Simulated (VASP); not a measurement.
```xyz
3
Lattice="1.4977 -2.5940 0.0000 1.4977 2.5940 0.0000 0.0000 0.0000 3.2724" Properties=species:S:1:pos:R:3 pbc="T T T"
Al     0.0000     0.0000     3.2724
B      1.4977     0.8647     1.6362
B      1.4977    -0.8647     1.6362
```

All values below come from PBE GGA with D3 dispersion (zero damping), VASP's PBE PAW potentials (set 64) (plane waves; VASP). Run with 520 eV cut-off, 13×13×11 Γ-centred mesh, tetrahedra with Blöchl corrections, potentials Al B.

The cores are frozen, which limits the accuracy of field gradients.

Task: Give the principal components of the electric field gradient (V/Å²) and the asymmetry η at each nucleus.

Result: 
```csv
atom,Vxx,Vyy,Vzz,η
Al1,-0.1,-0.1,0.3,-
B2,-6.1,-6.1,12.1,0.00
B3,-6.1,-6.1,12.1,0.00
```

The compound is AlB2 in the AlB2 type structure. It was relaxed first.
